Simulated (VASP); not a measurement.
```
CdS
1.0
    0.00000     2.88059     2.88059
    2.88059     0.00000     2.88059
    2.88059     2.88059     0.00000
Cd S
1 1
Direct
  0.00000   0.00000   0.00000
  0.25000   0.25000   0.25000
```

These are LDA (Ceperley-Alder, Perdew-Zunger), VASP's LDA PAW potentials (set 64) (plane waves; VASP) values and carry that method's errors. Run with 480 eV cut-off, 10×10×10 Γ-centred mesh, Gaussian smearing of 0.050 eV, potentials Cd S.

Stress in GPa, positive for a compressed cell; the cube axes lie along x, y and z, and the ions stay on their sites.

```tsv
strain	σxx	σyy	σzz
none	0.35	0.35	0.35
εxx = +0.5 %, εyy = +0.5 %	-0.37	-0.37	-0.27
εxx = -0.5 %, εyy = -0.5 %	1.09	1.09	1.00
εxx = +1.0 %, εyy = +1.0 %	-1.05	-1.05	-0.84
εxx = -1.0 %, εyy = -1.0 %	1.87	1.87	1.68
εxx = +1.5 %, εyy = +1.5 %	-1.70	-1.70	-1.38
εxx = -1.5 %, εyy = -1.5 %	2.69	2.69	2.41
εxx = +2.0 %, εyy = +2.0 %	-2.33	-2.33	-1.89
εxx = -2.0 %, εyy = -2.0 %	3.53	3.53	3.18
```

Task: Fit C11 and C12 to these rows, and predict the stress for εxx = -3.0 %, εyy = -3.0 %.

Result: Least squares on Δσ_i = −C11 ε_i − C12 (ε_j + ε_k) over all components shown gives C11 = 83 GPa and C12 = 63 GPa, and so σxx, σyy, σzz = 4.74, 4.74, 4.15 GPa. The run gave 5.34, 5.34, 4.86 GPa; the difference holds the non-linear terms and numerical noise.

Left out are shears, moved atoms, failed runs and, from the fit, strains over 2.5 %.

The compound is CdS in the zinc blende structure, a metastable form; wurtzite is the usual one.
